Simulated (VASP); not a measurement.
# TbO (F-43m) in VASP: single point with PBE

Aim: the single point of TbO with PBE.

Program: VASP 6.6.1. These are calculated values, not measurements. Logs are shortened: lines on timing, memory, paths and dates and some standing lists are left out, and cuts for length are marked.

## (1) The structure

It takes space group F-43m (No. 216, cubic). The conventional cell has a = 5.076 Å, b = 5.076 Å, c = 5.076 Å, α = 90.00°, β = 90.00°, γ = 90.00°. Tb (site symmetry -43m) has 4 O at 2.20 Å as nearest neighbours. O (site symmetry -43m) has 4 Tb at 2.20 Å as nearest neighbours.

The cell comes from a database or a generator and needn't be the stable form of this composition.

## (2) Single point, PBE, collinear spin, ferromagnetic start

Input file INCAR:

```
PREC = Accurate
ENCUT = 520
EDIFF = 1E-6
ISMEAR = 0
SIGMA = 0.05
LREAL = False
LASPH = True
NELM = 120
ALGO = Normal
ISIF = 2
LWAVE = False
LCHARG = False
ISPIN = 2
MAGMOM = 6 0
LORBIT = 11
NUPDOWN = 3
LMAXMIX = 6
GGA = PE
```

Input file KPOINTS:

```
regular mesh
0
Gamma
  6 6 6
```

Input file POSCAR:

```
TbO
1.0
    0.0000000000      2.5381258700      2.5381258700
    2.5381258700      0.0000000000      2.5381258700
    2.5381258700      2.5381258700      0.0000000000
Tb O
1 1
Direct
    0.0000000000      0.0000000000      0.0000000000
    0.2500000000      0.2500000000      0.2500000000
```

Potentials or basis: VASP PAW PBE potentials, release 64 (Tb, O).

Run with:

```
$ cat potpaw_PBE.64/Tb/POTCAR potpaw_PBE.64/O/POTCAR > POTCAR
$ mpirun -np 1 vasp_std > vasp.out
```

OUTCAR:

```text
PREC = Accurate
   ENCUT = 520
   EDIFF = 1E-6
   ISMEAR = 0
   LREAL = False
   LASPH = True
   NELM = 120
   ISIF = 2
   ISPIN = 2
   LORBIT = 11
   NUPDOWN = 3
   GGA = PE

 ion  position               nearest neighbor table
   1  0.000  0.000  0.000-   2 2.20   2 2.20   2 2.20   2 2.20
   2  0.250  0.250  0.250-   1 2.20   1 2.20   1 2.20   1 2.20

  LATTYP: Found a face centered cubic cell.
 ALAT       =     5.0762517400

  Lattice vectors:

 A1 = (   0.0000000000,   2.5381258700,   2.5381258700)
 A2 = (   2.5381258700,   0.0000000000,   2.5381258700)
 A3 = (   2.5381258700,   2.5381258700,   0.0000000000)

Analysis of symmetry for initial positions (statically):
=====================================================================
 Subroutine PRICEL returns:
 Original cell was already a primitive cell.

 Routine SETGRP: Setting up the symmetry group for a
 face centered cubic supercell.

 Subroutine GETGRP returns: Found 24 space group operations
 (whereof 24 operations were pure point group operations)
 out of a pool of 48 trial point group operations.

The static configuration has the point symmetry T_d .

Analysis of symmetry for dynamics (positions and initial velocities):
=====================================================================
 Subroutine PRICEL returns:
 Original cell was already a primitive cell.

 Routine SETGRP: Setting up the symmetry group for a
 face centered cubic supercell.

 Subroutine GETGRP returns: Found 24 space group operations
 (whereof 24 operations were pure point group operations)
 out of a pool of 48 trial point group operations.

The dynamic configuration has the point symmetry T_d .

Analysis of structural, dynamic, and magnetic symmetry:
=====================================================================
 Subroutine PRICEL returns:
 Original cell was already a primitive cell.

 Routine SETGRP: Setting up the symmetry group for a
 face centered cubic supercell.

 Subroutine GETGRP returns: Found 24 space group operations
 (whereof 24 operations were pure point group operations)
 out of a pool of 48 trial point group operations.

The overall configuration has the point symmetry T_d .

 Subroutine INISYM returns: Found 24 space group operations
 (whereof 24 operations are pure point group operations),
 and found     1 'primitive' translations

----------------------------------------------------------------------------------------

                                     Primitive cell

  volume of cell :      32.7016

  direct lattice vectors                    reciprocal lattice vectors
     0.000000000  2.538125870  2.538125870    -0.196995746  0.196995746  0.196995746
     2.538125870  0.000000000  2.538125870     0.196995746 -0.196995746  0.196995746
     2.538125870  2.538125870  0.000000000     0.196995746  0.196995746 -0.196995746

  length of vectors
     3.589452028  3.589452028  3.589452028     0.341206641  0.341206641  0.341206641

  position of ions in fractional coordinates (direct lattice)
     0.000000000  0.000000000  0.000000000
     0.250000000  0.250000000  0.250000000

  ion indices of the primitive-cell ions
   primitive index   ion index
                 1           1
                 2           2

----------------------------------------------------------------------------------------

 KPOINTS: regular mesh

Automatic generation of k-mesh.
 Grid dimensions read from file:
 generate k-points for:    6    6    6

 Generating k-lattice:

  Cartesian coordinates                     Fractional coordinates (reciprocal lattice)
    -0.032832624  0.032832624  0.032832624     0.166666667  0.000000000  0.000000000
     0.032832624 -0.032832624  0.032832624     0.000000000  0.166666667  0.000000000
     0.032832624  0.032832624 -0.032832624     0.000000000  0.000000000  0.166666667

  Length of vectors
     0.056867774  0.056867774  0.056867774

  Shift w.r.t. Gamma in fractional coordinates (k-lattice)
     0.000000000  0.000000000  0.000000000

 Subroutine IBZKPT returns following result:
 ===========================================

 Found     16 irreducible k-points:

 Following reciprocal coordinates:
            Coordinates               Weight
  0.000000  0.000000  0.000000      1.000000
  0.166667  0.000000  0.000000      8.000000
  0.333333  0.000000  0.000000      8.000000
  0.500000  0.000000  0.000000      4.000000
  0.166667  0.166667  0.000000      6.000000
  0.333333  0.166667  0.000000     24.000000
[... 8 lines left out ...]
 -0.333333  0.333333  0.166667     24.000000
 -0.333333  0.500000  0.166667     12.000000
   k-points           NKPTS =     16   k-points in BZ     NKDIM =     16   number of bands    NBANDS=     19
   number of dos      NEDOS =    301   number of ions     NIONS =      2
   total plane-waves  NPLWV =  21952
   dimension x,y,z NGX =    28 NGY =   28 NGZ =   28
   dimension x,y,z NGXF=    56 NGYF=   56 NGZF=   56
   ions per type =               1   1
   NGX,Y,Z   is equivalent  to a cutoff of  12.97, 12.97, 12.97 a.u.
   NGXF,Y,Z  is equivalent  to a cutoff of  25.94, 25.94, 25.94 a.u.
 SYSTEM =  unknown system
   PREC   = accura    normal or accurate (medium, high low for compatibility)
   ISTART =      0    job   : 0-new  1-cont  2-samecut
   ICHARG =      2    charge: 1-file 2-atom 10-const
   ISPIN  =      2    spin polarized calculation?
   LNONCOLLINEAR =      F non collinear calculations
   LSORBIT =      F    spin-orbit coupling
   LASPH  =      T    aspherical Exc in radial PAW
   ENCUT  =  520.0 eV  38.22 Ry    6.18 a.u.   6.67  6.67  6.67*2*pi/ulx,y,z
   NELM   =    120;   NELMIN=  2; NELMDL= -5     # of ELM steps
   EDIFF  = 0.1E-05   stopping-criterion for ELM
   LREAL  =      F    real-space projection
   EDIFFG = 0.1E-04   stopping-criterion for IOM
   NSW    =      0    number of steps for IOM
   IBRION =     -1    ionic relax: 0-MD 1-quasi-New 2-CG
   NFREE  =      0    steps in history (QN), initial steepest desc. (CG)
   ISIF   =      2    stress and relaxation
   ISYM   =      2    0-nonsym 1-usesym 2-fastsym
   POTIM  = 0.5000    time-step for ionic-motion
   TEBEG  =    0.0;   TEEND  =   0.0 temperature during run
   PSTRESS=    0.0 pullay stress
   NELECT =      25.0000    total number of electrons
   NUPDOWN=       3.0000    fix difference up-down
   EMIN   =  10.00;   EMAX   =-10.00  energy-range for DOS
   EFERMI =   0.00;   METHOD = LEGACY
   ISMEAR =     0;   SIGMA  =   0.05  broadening in eV -4-tet -1-fermi 0-gaus
   EFERMI_NEDOS =   21; number of points for ismear=-14 and -15
   IALGO  =     38    algorithm
   IMIX   =      4    mixing-type and parameters
     AMIX     =   0.40;   BMIX     =  1.00
     AMIX_MAG =   1.60;   BMIX_MAG =  1.00
  volume/ion in A,a.u.               =      16.35       110.34
  Fermi-wavevector in a.u.,A,eV,Ry     =   1.496919  2.828767 30.487485  2.240767
  Thomas-Fermi vector in A             =   2.608874
   LORBIT       =     11    0 simple, 1 ext, 2 COOP (PROOUT), +10 PAW based schemes
   GGA     = PE    functional components
   LHFCALC =     F    Hartree Fock is set to
   AEXX    =    0.0000 exact exchange contribution
   IVDW    =     0    specifies the selected vdW correction
   LEPSILON=     F    determine dielectric tensor
   LRPA    =     F    only Hartree local field effects (RPA)
 spin polarized calculation
 Gauss-broadening in eV      SIGMA  =   0.05
  energy-cutoff  :      520.00
  volume of cell :       32.70
 maximum number of plane-waves:       899
   NGX = 13   NGY = 13   NGZ = 13

 number of electron      24.9999990 magnetization       2.9996278

 Free energy of the ion-electron system (eV)
  ---------------------------------------------------
  ext. energy  EPLUGINS =         0.00000000
  ---------------------------------------------------
  free energy    TOTEN  =       -17.23788495 eV

  energy without entropy =      -17.21999257  energy(sigma->0) =      -17.22893876

 E-fermi :   5.2661     XC(G=0): -10.9502

 val. band max:        5.2644641147   @ k =  -0.1667   0.1667   0.0000
 cond. band min:       3.1299789370   @ k =   0.1667   0.0000   0.0000
 fundamental gap:     -2.1344851777
 Fermi energy:         3.0894546442

 spin component 1

 k-point     1 :       0.0000    0.0000    0.0000
  band No.  band energies     occupation
      1     -40.1265      1.00000
      2     -16.7342      1.00000
      3     -16.7342      1.00000
      4     -16.7342      1.00000
      5     -15.2037      1.00000
      6      -1.4786      1.00000
[... 11 lines left out ...]
     18       8.8223      0.00000
     19      11.4613      0.00000
[... 309 lines left out ...]
 k-point    16 :      -0.3333    0.5000    0.1667
  band No.  band energies     occupation
      1     -40.0124      1.00000
      2     -18.8006      1.00000
      3     -17.2683      1.00000
      4     -17.1294      1.00000
      5     -13.0381      1.00000
      6      -1.5413      1.00000
[... 11 lines left out ...]
     18       9.9700      0.00000
     19      11.5209      0.00000
 Fermi energy:         5.2660828895

 spin component 2

 k-point     1 :       0.0000    0.0000    0.0000
  band No.  band energies     occupation
      1     -38.6667      1.00000
      2     -15.7355      1.00000
      3     -15.7355      1.00000
      4     -15.7355      1.00000
      5     -15.1763      1.00000
      6      -1.4427      1.00000
[... 11 lines left out ...]
     18       9.1743      0.00000
     19      11.3193      0.00000
[... 309 lines left out ...]
 k-point    16 :      -0.3333    0.5000    0.1667
  band No.  band energies     occupation
      1     -38.5295      1.00000
      2     -18.2846      1.00000
      3     -16.3740      1.00000
      4     -16.1972      1.00000
      5     -12.5692      1.00000
      6      -1.5249      1.00000
[... 11 lines left out ...]
     18      10.2512      0.00000
     19      11.6178      0.00000

------------------------ aborting loop because EDIFF is reached ----------------------------------------

  FORCE on cell =-STRESS in cart. coord.  units (eV):
  Direction    XX          YY          ZZ          XY          YZ          ZX
  --------------------------------------------------------------------------------------
  -------------------------------------------------------------------------------------
  Total        3.7186644      3.7186644      3.7186644      0.0000000     -0.0000000     -0.0000000
  in kB      182.1914961    182.1914961    182.1914961      0.0000000     -0.0000000     -0.0000000
  external PRESSURE =     182.1914961 kB  Pullay stress =       0.0000000 kB

 VOLUME and BASIS-vectors are now :
 -----------------------------------------------------------------------------
  energy-cutoff  :      520.00
  volume of cell :       32.70
      direct lattice vectors                 reciprocal lattice vectors
     0.000000000  2.538125870  2.538125870    -0.196995746  0.196995746  0.196995746
     2.538125870  0.000000000  2.538125870     0.196995746 -0.196995746  0.196995746
     2.538125870  2.538125870  0.000000000     0.196995746  0.196995746 -0.196995746

 POSITION                                       TOTAL-FORCE (eV/Angst)
 -----------------------------------------------------------------------------------
      0.00000      0.00000      0.00000        -0.000000     -0.000000     -0.000000
      1.26906      1.26906      1.26906         0.000000      0.000000      0.000000
 -----------------------------------------------------------------------------------
    total drift:                                0.000000      0.000000     -0.000000

  FREE ENERGIE OF THE ION-ELECTRON SYSTEM (eV)
  ---------------------------------------------------
  free  energy   TOTEN  =       -17.2378849492 eV

  energy  without entropy=      -17.2199925680  energy(sigma->0) =      -17.22893876

 total charge

# of ion       s       p       d       f       tot
--------------------------------------------------
    1        2.039   5.675   0.525   8.302  16.541
    2        1.574   3.502   0.000   0.000   5.076
--------------------------------------------------
tot          3.613   9.177   0.525   8.302  21.617

 magnetization (x)

# of ion       s       p       d       f       tot
--------------------------------------------------
    1       -0.014  -0.056  -0.099   3.539   3.370
    2       -0.005   0.006   0.000   0.000   0.001
--------------------------------------------------
tot         -0.019  -0.050  -0.099   3.539   3.371
```

Run time: 80 s. Hardware: 1 thread of AMD EPYC 7R43 (Zen 3), shared host; peak memory 0.14 GiB.

Results:

```yaml
Free_energy: -17.2379 eV
Pressure: 18.2 GPa
Net_moment: 3.00 μB per cell
Site_moments: Tb +3.37; O +0.00 μB
Valence_electrons_inside_the_program's_atomic_spheres: Tb 16.54; O 5.08
```

Caveat: the magnetic or orbital state may not be the lowest; the moment is held away from its start; spin-orbit coupling is left out, which moves the levels of the heavy elements; the total moment is fixed, so each spin has its own Fermi level; without U or exact exchange the f levels are misplaced, which can close gaps and shift moments and volumes.
